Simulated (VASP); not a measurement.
Method: PBE GGA with D3 dispersion (Becke-Johnson damping), VASP's PBE PAW potentials (set 64) (plane waves; VASP).

A VASP calculation is set up with these files.

POSCAR:
```
WSe2 on Au
1
    5.6811260000     0.0000000000     0.0000000000
   -2.8405630000     4.9200000000     0.0000000000
    0.0000000000     0.0000000000    28.3104470000
Au W Se
16 3 6
Direct
  0.0000000000   0.0000000000   0.2649200000
  0.3333330000   0.1666670000   0.3481260000
  0.1666670000   0.3333330000   0.4313310000
  0.0000000000   0.0000000000   0.5145370000
  0.0000000000   0.5000000000   0.2649200000
  0.3333330000   0.6666670000   0.3481260000
  0.1666670000   0.8333330000   0.4313310000
  0.0000000000   0.5000000000   0.5145370000
  0.5000000000   0.0000000000   0.2649200000
  0.8333330000   0.1666670000   0.3481260000
  0.6666670000   0.3333330000   0.4313310000
  0.5000000000   0.0000000000   0.5145370000
  0.5000000000   0.5000000000   0.2649200000
  0.8333330000   0.6666670000   0.3481260000
  0.6666670000   0.8333330000   0.4313310000
  0.5000000000   0.5000000000   0.5145370000
  0.5000000000   0.3333330000   0.6760260000
  0.8333330000   0.0000000000   0.6760260000
  0.1666670000   0.6666670000   0.6760260000
  0.5000000000   0.6666670000   0.7350800000
  0.5000000000   0.6666670000   0.6169720000
  0.8333330000   0.3333330000   0.7350800000
  0.8333330000   0.3333330000   0.6169720000
  0.1666670000   0.0000000000   0.7350800000
  0.1666670000   0.0000000000   0.6169720000
```

KPOINTS:
```
Automatic mesh
0
Gamma
5 5 1
0 0 0
```

INCAR:
```
SYSTEM = WSe2 on Au
PREC = Normal
ENCUT = 350
EDIFF = 1E-5
NELM = 100
ALGO = Normal
LREAL = Auto
LASPH = .TRUE.
ISMEAR = 1
SIGMA = 0.1
GGA = PE
IVDW = 12
LMAXMIX = 6
LWAVE = .TRUE.
LCHARG = .FALSE.
NELMIN = 4
LDIPOL = .TRUE.
IDIPOL = 3
DIPOL = 0.5 0.5 0.5
SYMPREC = 1E-4
IBRION = 2
ISIF = 2
NSW = 70
EDIFFG = -0.03
```

POTCAR, in this order: Au W Se (PBE.64 set). Program: vasp_std.

Output

File OSZICAR:
```
...
DAV:   8    -0.113839217754E+03    0.56447E-05   -0.10761E-04  1536   0.318E-02    0.232E-02
DAV:   9    -0.113839208143E+03    0.96108E-05   -0.73631E-05  1512   0.359E-02
  23 F= -.12655727E+03 E0= -.12655012E+03  d E =-.703460E-02
       N       E                     dE             d eps       ncg     rms          rms(c)
DAV:   1    -0.113822330191E+03    0.16888E-01   -0.48307E+01  1396   0.155E+01    0.141E+00
DAV:   2    -0.113887608464E+03   -0.65278E-01   -0.71693E-01  1534   0.253E+00    0.795E-01
DAV:   3    -0.113889721685E+03   -0.21132E-02   -0.11419E-01  1624   0.173E+00    0.542E-01
DAV:   4    -0.113885320269E+03    0.44014E-02   -0.97433E-02  1638   0.170E+00    0.485E-01
DAV:   5    -0.113882622184E+03    0.26981E-02   -0.49054E-02  1664   0.125E+00    0.262E-01
DAV:   6    -0.113881542565E+03    0.10796E-02   -0.13182E-02  1540   0.492E-01    0.133E-01
DAV:   7    -0.113881421423E+03    0.12114E-03   -0.17748E-03  1630   0.171E-01    0.742E-02
DAV:   8    -0.113881395169E+03    0.26254E-04   -0.40520E-04  1510   0.605E-02    0.455E-02
DAV:   9    -0.113881361590E+03    0.33579E-04   -0.30721E-04  1552   0.756E-02    0.259E-02
DAV:  10    -0.113881362043E+03   -0.45340E-06   -0.44896E-05  1420   0.235E-02
  24 F= -.12655399E+03 E0= -.12654753E+03  d E =-.375278E-02
       N       E                     dE             d eps       ncg     rms          rms(c)
DAV:   1    -0.113822570810E+03    0.58791E-01   -0.24503E+01  1396   0.110E+01    0.975E-01
DAV:   2    -0.113855884277E+03   -0.33313E-01   -0.36618E-01  1542   0.181E+00    0.551E-01
DAV:   3    -0.113857311351E+03   -0.14271E-02   -0.63896E-02  1624   0.129E+00    0.398E-01
DAV:   4    -0.113854522963E+03    0.27884E-02   -0.55596E-02  1640   0.124E+00    0.324E-01
DAV:   5    -0.113853288222E+03    0.12347E-02   -0.24335E-02  1646   0.869E-01    0.175E-01
DAV:   6    -0.113852718581E+03    0.56964E-03   -0.77595E-03  1530   0.393E-01    0.987E-02
DAV:   7    -0.113852696967E+03    0.21614E-04   -0.98112E-04  1588   0.114E-01    0.529E-02
DAV:   8    -0.113852682144E+03    0.14823E-04   -0.17689E-04  1542   0.395E-02    0.350E-02
DAV:   9    -0.113852658786E+03    0.23358E-04   -0.13773E-04  1566   0.433E-02    0.211E-02
DAV:  10    -0.113852660463E+03   -0.16769E-05   -0.15483E-05   852   0.119E-02
  25 F= -.12655760E+03 E0= -.12655061E+03  d E =-.736353E-02
       N       E                     dE             d eps       ncg     rms          rms(c)
DAV:   1    -0.113858913033E+03   -0.62542E-02   -0.53845E-01  1380   0.162E+00    0.137E-01
DAV:   2    -0.113859595893E+03   -0.68286E-03   -0.77463E-03  1540   0.269E-01    0.832E-02
DAV:   3    -0.113859629583E+03   -0.33689E-04   -0.18284E-03  1624   0.208E-01    0.843E-02
DAV:   4    -0.113859525589E+03    0.10399E-03   -0.69109E-04  1584   0.139E-01    0.562E-02
DAV:   5    -0.113859576277E+03   -0.50688E-04   -0.54682E-04  1302   0.131E-01    0.511E-02
DAV:   6    -0.113859502543E+03    0.73734E-04   -0.46770E-04  1536   0.110E-01    0.112E-02
DAV:   7    -0.113859505231E+03   -0.26884E-05   -0.51504E-05  1504   0.233E-02
  26 F= -.12655944E+03 E0= -.12655250E+03  d E =-.184356E-02
       N       E                     dE             d eps       ncg     rms          rms(c)
DAV:   1    -0.113868749608E+03   -0.92471E-02   -0.23345E+00  1380   0.337E+00    0.279E-01
DAV:   2    -0.113871752632E+03   -0.30030E-02   -0.33656E-02  1540   0.555E-01    0.171E-01
DAV:   3    -0.113871874207E+03   -0.12157E-03   -0.70438E-03  1616   0.404E-01    0.170E-01
DAV:   4    -0.113871484638E+03    0.38957E-03   -0.27133E-03  1624   0.274E-01    0.116E-01
DAV:   5    -0.113871708491E+03   -0.22385E-03   -0.24330E-03  1814   0.273E-01    0.103E-01
DAV:   6    -0.113871392746E+03    0.31575E-03   -0.20653E-03  1598   0.233E-01    0.226E-02
DAV:   7    -0.113871406181E+03   -0.13435E-04   -0.21378E-04  1576   0.449E-02    0.169E-02
DAV:   8    -0.113871403206E+03    0.29751E-05   -0.34806E-05  1244   0.204E-02
  27 F= -.12656093E+03 E0= -.12655408E+03  d E =-.333490E-02
       N       E                     dE             d eps       ncg     rms          rms(c)
DAV:   1    -0.113876137545E+03   -0.47314E-02   -0.39680E-01  1380   0.137E+00    0.134E-01
DAV:   2    -0.113876724157E+03   -0.58661E-03   -0.65552E-03  1590   0.233E-01    0.847E-02
DAV:   3    -0.113876731013E+03   -0.68558E-05   -0.92125E-04  1592   0.153E-01    0.541E-02
DAV:   4    -0.113876787946E+03   -0.56933E-04   -0.17468E-03  1686   0.227E-01    0.593E-02
DAV:   5    -0.113876678239E+03    0.10971E-03   -0.69849E-04  1520   0.139E-01    0.289E-02
DAV:   6    -0.113876674940E+03    0.32996E-05   -0.10368E-04  1558   0.424E-02    0.145E-02
DAV:   7    -0.113876674187E+03    0.75303E-06   -0.14677E-05   840   0.130E-02
  28 F= -.12656216E+03 E0= -.12655539E+03  d E =-.122890E-02
       N       E                     dE             d eps       ncg     rms          rms(c)
DAV:   1    -0.113880397212E+03   -0.37223E-02   -0.34906E-01  1380   0.129E+00    0.126E-01
DAV:   2    -0.113880900066E+03   -0.50285E-03   -0.55838E-03  1584   0.208E-01    0.741E-02
DAV:   3    -0.113880878990E+03    0.21076E-04   -0.23670E-04  1568   0.627E-02    0.504E-02
DAV:   4    -0.113880883345E+03   -0.43558E-05   -0.22975E-04  1182   0.869E-02    0.404E-02
DAV:   5    -0.113880917882E+03   -0.34537E-04   -0.80206E-04  1486   0.150E-01    0.316E-02
DAV:   6    -0.113880861041E+03    0.56842E-04   -0.55014E-04  1392   0.123E-01    0.937E-03
DAV:   7    -0.113880859082E+03    0.19590E-05   -0.27702E-05   966   0.213E-02
  29 F= -.12656255E+03 E0= -.12655584E+03  d E =-.162264E-02
       N       E                     dE             d eps       ncg     rms          rms(c)
DAV:   1    -0.113883478781E+03   -0.26177E-02   -0.18991E-01  1380   0.953E-01    0.756E-02
DAV:   2    -0.113883714520E+03   -0.23574E-03   -0.25814E-03  1584   0.151E-01    0.494E-02
DAV:   3    -0.113883705951E+03    0.85686E-05   -0.23100E-04  1598   0.674E-02    0.378E-02
DAV:   4    -0.113883700727E+03    0.52245E-05   -0.16278E-04  1096   0.660E-02    0.254E-02
DAV:   5    -0.113883732683E+03   -0.31957E-04   -0.50076E-04  1142   0.121E-01    0.273E-02
DAV:   6    -0.113883690173E+03    0.42510E-04   -0.25924E-04  1160   0.864E-02    0.463E-03
DAV:   7    -0.113883692150E+03   -0.19769E-05   -0.19404E-05   992   0.121E-02
  30 F= -.12656325E+03 E0= -.12655660E+03  d E =-.697405E-03
       N       E                     dE             d eps       ncg     rms          rms(c)
DAV:   1    -0.113886490632E+03   -0.28005E-02   -0.34694E-01  1380   0.129E+00    0.102E-01
DAV:   2    -0.113886922856E+03   -0.43222E-03   -0.47377E-03  1568   0.204E-01    0.671E-02
DAV:   3    -0.113886897548E+03    0.25309E-04   -0.28679E-04  1556   0.722E-02    0.481E-02
DAV:   4    -0.113886885321E+03    0.12227E-04   -0.48813E-05  1094   0.406E-02    0.333E-02
DAV:   5    -0.113886894895E+03   -0.95743E-05   -0.16517E-04  1416   0.615E-02    0.158E-02
DAV:   6    -0.113886880311E+03    0.14584E-04   -0.15994E-04  1062   0.664E-02    0.745E-03
DAV:   7    -0.113886880027E+03    0.28483E-06   -0.83109E-06   824   0.104E-02
  31 F= -.12656355E+03 E0= -.12655699E+03  d E =-.999895E-03
       N       E                     dE             d eps       ncg     rms          rms(c)
DAV:   1    -0.113888644722E+03   -0.17644E-02   -0.15925E-01  1380   0.874E-01    0.714E-02
DAV:   2    -0.113888843151E+03   -0.19843E-03   -0.21128E-03  1540   0.142E-01    0.397E-02
DAV:   3    -0.113888842638E+03    0.51318E-06   -0.27835E-04  1566   0.825E-02    0.315E-02
DAV:   4    -0.113888838135E+03    0.45022E-05   -0.28264E-04  1150   0.912E-02    0.262E-02
DAV:   5    -0.113888833111E+03    0.50240E-05   -0.18864E-04  1080   0.726E-02    0.154E-02
DAV:   6    -0.113888827258E+03    0.58530E-05   -0.67370E-05  1084   0.383E-02
  32 F= -.12656381E+03 E0= -.12655734E+03  d E =-.255496E-03
```

OUTCAR:
```
------------------------ aborting loop because EDIFF is reached ----------------------------------------
 Edisp (eV)  -12.67498
  FORCE on cell =-STRESS in cart. coord.  units (eV):
  Direction    XX          YY          ZZ          XY          YZ          ZX
  --------------------------------------------------------------------------------------
  Total      -8.18091    -8.18092    -1.02881    -0.00000     0.00000    -0.00000
  in kB     -16.56404   -16.56404    -2.08305    -0.00001     0.00000    -0.00000
  external pressure =      -11.74 kB  Pullay stress =        0.00 kB
  volume of cell :      791.31
      direct lattice vectors                 reciprocal lattice vectors
     5.681126000  0.000000000  0.000000000     0.176021444  0.101626016  0.000000000
    -2.840563000  4.920000000  0.000000000     0.000000000  0.203252033  0.000000000
     0.000000000  0.000000000 28.310447000     0.000000000  0.000000000  0.035322650
 POSITION                                       TOTAL-FORCE (eV/Angst)
 -----------------------------------------------------------------------------------
      0.00245      0.00017      7.21000         0.000473      0.001618     -0.010718
      1.41966      0.81992      9.73538        -0.003831      0.002641     -0.003937
      0.00000      1.64000     12.18677        -0.000000     -0.000000      0.008743
      0.01210      0.00003     14.69795        -0.002648     -0.002737      0.013246
      4.25977      2.45779      7.21000         0.001164     -0.001219     -0.010718
      0.00037      3.27951      9.73538        -0.000371     -0.004638     -0.003937
     -1.42018      4.09745     12.17489        -0.002732     -0.001655      0.007623
      4.25482      2.44950     14.69795        -0.001046      0.003662      0.013246
      2.84056      0.00000      7.21666        -0.000000     -0.000000     -0.014787
      4.26108      0.82057      9.73538         0.004203      0.001998     -0.003937
      2.83831      1.64119     12.17489        -0.000068      0.003194      0.007623
      2.84056      0.00000     14.67327        -0.000000     -0.000000      0.018912
      1.41891      2.46203      7.21000        -0.001638     -0.000399     -0.010718
      2.84056      3.28000      9.72435         0.000000     -0.000000     -0.002656
      1.42244      4.10136     12.17489         0.002800     -0.001538      0.007623
      1.41420      2.47047     14.69795         0.003694     -0.000925      0.013246
      1.89339      1.64067     19.28025         0.005171     -0.007936      0.001934
      1.89445      4.91994     19.28025        -0.009459     -0.000510      0.001934
     -0.94728      3.27939     19.28025         0.004288      0.008446      0.001934
      0.94703      3.27960     20.96454         0.003843     -0.006474     -0.002490
      0.94684      3.27995     17.59717         0.006431     -0.012000     -0.009062
      3.78768      1.64035     20.96454         0.003685      0.006566     -0.002490
      3.78747      1.64001     17.59717         0.007176      0.011570     -0.009062
      0.94642      0.00005     20.96454        -0.007529     -0.000091     -0.002490
      0.94682      0.00004     17.59717        -0.013608      0.000430     -0.009062
 -----------------------------------------------------------------------------------
    total drift:                                0.000020      0.000029     -0.100499
  FREE ENERGIE OF THE ION-ELECTRON SYSTEM (eV)
  ---------------------------------------------------
  free  energy   TOTEN  =      -126.5638099218 eV

  energy  without entropy=     -126.5444127615  energy(sigma->0) =     -126.55734420

 reached required accuracy - stopping structural energy minimisation
```
(Selected blocks of OUTCAR.)

CONTCAR:
```
WSe2 on Au
   1.00000000000000
     5.6811259999999999    0.0000000000000000    0.0000000000000000
    -2.8405629999999999    4.9199999999999999    0.0000000000000000
     0.0000000000000000    0.0000000000000000   28.3104469999999999
  Au              W               Se
    16     3     6
Direct
     0.0004487767415669    0.0000351968912793    0.2546762481396642
     0.3332165389850580    0.1666514095149747    0.3438795380604122
     0.1666669999999968    0.3333330000000032    0.4304690330196821
     0.0021333921829979    0.0000059139717687    0.5191706288889019
     0.9995864201497123    0.4995512232584331    0.2546762481396642
     0.3333485904850253    0.6665661294700738    0.3438795380604122
     0.1664246445918537    0.8328147289615765    0.4300493440200490
     0.9978725217887712    0.4978666078170021    0.5191706288889019
     0.5000000000000000    0.0000000000000000    0.2549116760539525
     0.8334338705299262    0.1667834610149419    0.3438795380604122
     0.6663910843697131    0.3335753554081461    0.4300493440200490
     0.5000000000000000    0.0000000000000000    0.5182986641821108
     0.4999648031087207    0.5004135798502877    0.2546762481396642
     0.8333330000000032    0.6666669999999968    0.3434899290641500
     0.6671852710384235    0.8336089156302869    0.4300493440200490
     0.4999940860282310    0.5021274782112288    0.5191706288889019
     0.5000128050926643    0.3334700076657034    0.6810293831130170
     0.8334572025730390    0.9999871949073357    0.6810293831130170
     0.1665299923342967    0.6665427974269610    0.6810293831130170
     0.4999896906119339    0.6665854681484070    0.7405230991627475
     0.4999926943147699    0.6666564979557023    0.6215786578418957
     0.8334145318515930    0.3334042224635272    0.7405230991627475
     0.8333435020442977    0.3333361963590678    0.6215786578418957
     0.1665957775364731    0.0000103093880659    0.7405230991627475
     0.1666638036409321    0.0000073056852302    0.6215786578418957
```

**OUTCAR**
```
 val. band max:        2.3952767993   @ k =   0.0000   0.0000   0.0000

 cond. band min:       2.4126731918   @ k =   0.2000   0.0000   0.0000


 Fermi energy:         2.4124776393

 k-point     1 :       0.0000    0.0000    0.0000
  band No.  band energies     occupation
      1     -13.0409      2.00000
      2     -11.8558      2.00000
      3     -10.7690      2.00000
      4     -10.7690      2.00000
      5     -10.5754      2.00000
      6     -10.5754      2.00000
      7      -7.0016      2.00000
      8      -5.9477      2.00000
      9      -5.2089      2.00000
     10      -4.8778      2.00000
     11      -4.6038      2.00000
     12      -4.6036      2.00000
     13      -4.6036      2.00000
     14      -4.5281      2.00000
     15      -4.5281      2.00000
     16      -4.5263      2.00000
     17      -4.4742      2.00000
     18      -4.1007      2.00000
     19      -4.1007      2.00000
     20      -4.0945      2.00000
     21      -4.0088      2.00000
     22      -4.0088      2.00000
     23      -4.0085      2.00000
     24      -3.7563      2.00000
     25      -3.7540      2.00000
     26      -3.7540      2.00000
     27      -3.6389      2.00000
     28      -3.6143      2.00000
     29      -3.5226      2.00000
     30      -3.5226      2.00000
     31      -3.1396      2.00000
     32      -3.1396      2.00000
     33      -3.1057      2.00000
     34      -2.7570      2.00000
     35      -2.7530      2.00000
     36      -2.7530      2.00000
     37      -2.6664      2.00000
     38      -2.6241      2.00000
     39      -2.5435      2.00000
     40      -2.4663      2.00000
     41      -2.4663      2.00000
     42      -2.3926      2.00000
     43      -2.3684      2.00000
     44      -2.2928      2.00000
     45      -2.2928      2.00000
     46      -2.1770      2.00000
     47      -2.1770      2.00000
     48      -2.0969      2.00000
     49      -2.0969      2.00000
     50      -1.8804      2.00000
     51      -1.8804      2.00000
...
```

Unless said otherwise, spin-orbit coupling is left out, though it shifts the bands of the heavy elements here.

The cell is a stack of two materials on one in-plane lattice, held fixed during the relaxation. The gold is compressed in plane to fit the WSe2 layer, so energies and levels include this strain. The stack is a metal: the band maximum and minimum printed around the Fermi energy don't mark a band gap.
